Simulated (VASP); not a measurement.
# Molecules on wurtzite GaN(10-10), part 3 of 3

Do small molecules bind whole or split on this face, and how strongly? Model: wurtzite GaN(10-10), 2 x 1, four double layers.

VASP 6.6.1, plane waves and PAW; the level of theory is named at each step.

So far: Set-up; Relax the state, PBE; Potential of the state, PBE; Free molecule: CH3OH, PBE.

## 7. Other level, r2SCAN+rVV10

The geometry is held, and the energy is taken at another level.

Level: r2SCAN with rVV10; plane waves and PAW (Ga_d, N, O, H, C).

System, named by how it was started: CH3OH split on wurtzite GaN(10-10), 2 x 1, four double layers. The cell holds 38 atoms: 16 Ga, 16 N, 1 O, 4 H and 1 C. Cell: a = 6.429 Å, b = 5.226 Å, c = 27.006 Å, α = 90.0°, β = 90.0°, γ = 90.0°. It derives from GaN. Vacuum lies along c.

INCAR reads:

```
SYSTEM = Ga16H4CN16O
PREC = Normal
ENCUT = 400
EDIFF = 1E-05
NELM = 120
ISMEAR = 0
SIGMA = 0.05
LREAL = Auto
ALGO = Normal
METAGGA = R2SCAN
LUSE_VDW = .TRUE.
IVDW_NL = 2
BPARAM = 11.95
CPARAM = 0.0093
LASPH = .TRUE.
NBANDS = 180
LORBIT = 11
LWAVE = .FALSE.
LCHARG = .FALSE.
NCORE = 4
IDIPOL = 3
LDIPOL = .TRUE.
DIPOL = 0.5 0.5 0.471
ISYM = 0
```

POSCAR reads:

```
Ga16H4CN16O
1.0
    6.4290240000      0.0000000000      0.0000000000
    0.0000000000      5.2264800000      0.0000000000
    0.0000000000      0.0000000000     27.0059212310
Ga N O H C
16 16 1 4 1
Selective dynamics
Direct
    0.0000000000      0.0000000000      0.2935633860  F F F
    0.0035030992      0.0227518454      0.4978291275  T T T
    0.5000000000      0.0000000000      0.2935633860  F F F
    0.4993319990      0.0231729037      0.4977147391  T T T
    0.2504646145      0.0169055901      0.3960565786  T T T
    0.2509007623      0.0241878019      0.6021677461  T T T
    0.7506075690      0.0164473765      0.3964401678  T T T
    0.7519587824      0.0508570426      0.5904636194  T T T
    0.0001095588      0.5187211662      0.3624914236  T T T
    0.9953320380      0.5226677003      0.5683811047  T T T
    0.5007224089      0.5187200453      0.3625066198  T T T
    0.5076180761      0.5237598430      0.5682254080  T T T
    0.2500000000      0.5000000000      0.2592024150  F F F
    0.2509666071      0.5199747862      0.4643322864  T T T
    0.7500000000      0.5000000000      0.2592024150  F F F
    0.7510741375      0.5194697474      0.4649268491  T T T
    0.0000000000      0.3770000000      0.2935633860  F F F
    0.0028407496      0.3986823133      0.4984256101  T T T
    0.5000000000      0.3770000000      0.2935633860  F F F
    0.4992829773      0.3989811463      0.4983297844  T T T
    0.2504235393      0.3931299044      0.3954370670  T T T
    0.2518959986      0.3985321940      0.5994452685  T T T
    0.7504948015      0.3931641339      0.3958867754  T T T
    0.7511475067      0.3990618688      0.6000944943  T T T
    0.0002664140      0.8913922134      0.3637234516  T T T
    0.0042454693      0.8976159743      0.5674542991  T T T
    0.5007229270      0.8914367434      0.3637557869  T T T
    0.4998161644      0.8986732289      0.5671328727  T T T
    0.2500000000      0.8770000000      0.2592024150  F F F
    0.2512041465      0.8961734679      0.4647543736  T T T
    0.7500000000      0.8770000000      0.2592024150  F F F
    0.7514760100      0.8966539588      0.4653023503  T T T
    0.2482220461      0.8899879863      0.6649665636  T T T
    0.2513515288      0.4757670805      0.6347096929  T T T
    0.2732433692      0.0468472714      0.7353071387  T T T
    0.5033740815      0.8922815188      0.7130767499  T T T
    0.4329474034      0.2005647730      0.6904520097  T T T
    0.3697126041      0.0128001538      0.7021667805  T T T
```

KPOINTS reads:

```
Automatic mesh
0
Monkhorst-Pack
2 2 1
0 0 0
```

Potentials, in the order of the species: Ga_d, N, O, H and C (PBE family, release 64).

Started as:

```
mpirun -np 4 vasp_std
```

What it wrote:

```text
[banner, memory and clock lines left out]
running    4 mpi-ranks, on    1 nodes
[...]
|                                                                             |
|               ----> ADVICE to this user running VASP <----                  |
|                                                                             |
|     You have switched on vdW-DFT.                                           |
|     This routine was written and supplied by Jiri Klimes. We recommend      |
|     that you carefully read and cite the following publications:            |
|       J. Klimes, D.R. Bowler, A. Michelides                                 |
|          J. Phys.: Cond Matt. 22 022201 (2010)                              |
|       J. Klimes, D.R. Bowler, A. Michelides                                 |
|          Phys. Rev. B. 83, 195131 (2011)                                    |
|     and references therein.                                                 |
|                                                                             |

[...]
DAV:  19    -0.366877633884E+03   -0.44649E-03   -0.19221E-04   896   0.108E-01    0.162E-02
Total rVV10 correction in eV:      9.2633494   323.5241350
DAV:  20    -0.366878160962E+03   -0.52708E-03   -0.96526E-05   744   0.825E-02    0.730E-03
Total rVV10 correction in eV:      9.2631816   323.5242964
DAV:  21    -0.366878356074E+03   -0.19511E-03   -0.51675E-05   680   0.388E-02    0.607E-03
Total rVV10 correction in eV:      9.2628532   323.5244261
DAV:  22    -0.366878516462E+03   -0.16039E-03   -0.36777E-05   608   0.474E-02    0.475E-03
Total rVV10 correction in eV:      9.2626675   323.5245604
DAV:  23    -0.366878527889E+03   -0.11427E-04   -0.22143E-05   616   0.325E-02    0.350E-03
Total rVV10 correction in eV:      9.2626125   323.5245984
DAV:  24    -0.366878562998E+03   -0.35109E-04   -0.11856E-05   544   0.224E-02    0.372E-03
Total rVV10 correction in eV:      9.2625536   323.5246343
DAV:  25    -0.366878618425E+03   -0.55427E-04   -0.89732E-06   576   0.192E-02    0.218E-03
Total rVV10 correction in eV:      9.2625322   323.5246403
DAV:  26    -0.366878626497E+03   -0.80712E-05   -0.60293E-06   536   0.146E-02
Total rVV10 correction in eV:      9.2625350   323.5246345
Total rVV10 correction in eV:      9.2625248   323.5246328
   1 F= -.36687863E+03 E0= -.36687863E+03  d E =-.661748E-19
```

Elapsed: 6 min, on 4 MPI ranks of Intel Xeon Platinum 8559C (Emerald Rapids), shared host; peak memory 1.3 GiB.

OUTCAR, selected parts (step 7):

```text
  Total      -21.8462986    -27.7963853    -20.6620734      0.1431622     -3.8169760     -0.3077186
  in kB      -38.5722622    -49.0778545    -36.4813706      0.2527701     -6.7393292     -0.5433142
  external PRESSURE =     -41.3771624 kB  Pullay stress =       0.0000000 kB

 POSITION                                       TOTAL-FORCE (eV/Angst)
 -----------------------------------------------------------------------------------
      0.00000      0.00000      7.92795        -0.007446     -1.069591     -1.342912
      0.02252      0.11891     13.44433         0.025317     -0.006695      0.047944
      3.21451      0.00000      7.92795         0.016411     -1.070910     -1.337759
      3.21022      0.12111     13.44125        -0.005236      0.001231      0.061804
      1.61024      0.08836     10.69587        -0.003919     -0.006953     -0.028319
      1.61305      0.12642     16.26209        -0.008025     -0.048545      0.107444
      4.82567      0.08596     10.70623        -0.001764     -0.004976      0.009263
      4.83436      0.26580     15.94601        -0.009464      0.041793     -0.010087
      0.00070      2.71109      9.78941         0.001445     -0.060805     -0.051287
      6.39901      2.73171     15.34966         0.039695     -0.012430      0.054807
      3.21916      2.71108      9.78983        -0.008327     -0.060677     -0.049641
      3.26349      2.73742     15.34545         0.003203     -0.005814      0.029473
      1.60726      2.61324      7.00000         0.000200      2.133464      1.820532
      1.61347      2.71764     12.53972        -0.012171      0.012791      0.044346
[...]
-----------------------------------------------------------------------------------
    total drift:                               -0.016202     -0.210203     -0.190331

  FREE ENERGIE OF THE ION-ELECTRON SYSTEM (eV)
  ---------------------------------------------------
  free  energy   TOTEN  =      -366.8786264967 eV

  energy  without entropy=     -366.8786264967  energy(sigma->0) =     -366.87862650

[... 2 parts as in an earlier step ...]

[... 1 further part left out ...]
[key lines of the parts left out:]
E-fermi :  -0.8498
```

This run gave:

```
energy(sigma→0) of the program : -366.8786 eV
```

## 8. The energy by hand

For “CH3OH, split”, from the relaxed energies at PBE+D3(BJ): [-226.360 − (-193.701) − (1) × (-30.288)] = -2.37 eV.

## 9. The whole series

The other members went through these steps as far as the tables show, with one cutoff; 39 runs are not shown, of which 9 ended short or failed. The session took 36 core hours (wall time by ranks) on a shared machine.

Adsorption energy against the free molecule; static energies, no zero-point or thermal terms; gaps and levels are left out, since the shifted mesh misses the zone centre.

| state | from state | gas taken up (+) or given off (-) | energy, PBE+D3(BJ) (eV) | energy, r2SCAN+rVV10 (eV) |
| --- | --- | --- | --- | --- |
| clean |  |  |  |  |
| H2O, split | clean | +1 H2O | -2.36 | -2.61 |
| HF, whole | clean | +1 HF | -2.77 | -3.03 |
| HF, split | clean | +1 HF | -2.78 | -3.04 |
| HCl, whole | clean | +1 HCl | -3.11 | -3.33 |
| HCl, split | clean | +1 HCl | -3.10 | -3.32 |
| NH3, whole | clean | +1 NH3 | -1.51 | -1.63 |
| NH3, split | clean | +1 NH3 | -2.02 | -2.20 |
| CH3OH, split | clean | +1 CH3OH | -2.37 |  |

A blank entry does not apply, was not run or did not finish.

| state | nearest pair between the added atoms and the rest | its distance (Å) |
| --- | --- | --- |
| clean |  |  |
| H2O, split | H-N | 1.03 |
| HF, whole | H-N | 1.03 |
| HF, split | H-N | 1.03 |
| HCl, whole | H-N | 1.03 |
| HCl, split | H-N | 1.03 |
| NH3, whole | H-N | 1.70 |
| NH3, split | H-N | 1.04 |
| CH3OH, split | H-N | 1.03 |

## 10. What came out

```yaml
h2o_split: binding -2.36 eV
hf_whole: binding -2.77 eV
hf_split: binding -2.78 eV
hcl_whole: binding -3.11 eV
hcl_split: binding -3.10 eV
nh3_whole: binding -1.51 eV
nh3_split: binding -2.02 eV
ch3oh_split: binding -2.37 eV
```

**Reading.** At PBE+D3(BJ), taking the lower tabled end of each molecule, HCl binds most strongly (-3.11 eV) and, of those with both ends, NH3 least (-2.02 eV). The split start ends lower for NH3. For HF and HCl both starts end within 0.05 eV of each other. The names give the start; a molecule may split or join in the relaxation. HF and HCl started whole and ended with a hydrogen bound to the surface. r2SCAN+rVV10 on the same geometries moves the energies by -0.26 to -0.12 eV. Begun but not finished, and so missing from tables and rankings: H2O, whole and CH3OH, whole. Energies that differ by a few hundredths of an eV are ties at this force threshold. One start was relaxed for each state, in a small cell at high coverage; entropy of the gases, which favours steps that give off gas, is left out.

[Lines on the potential files, build, host, timing and source positions are cut from VASP's logs without a mark.]

[Logs are printed without paths, hosts, clocks, repeated set-up lines and the standing remarks that a program may print on its own settings, such as how far it seeks lower states.]

[Hosts, paths, dates, database ids (printed as entryN), source tags and the programs' standing remarks are cut or masked in the printed files.]

[In band tables of VASP the shares of atoms and orbitals are scaled to a sum of 1 inside the atoms' spheres.]
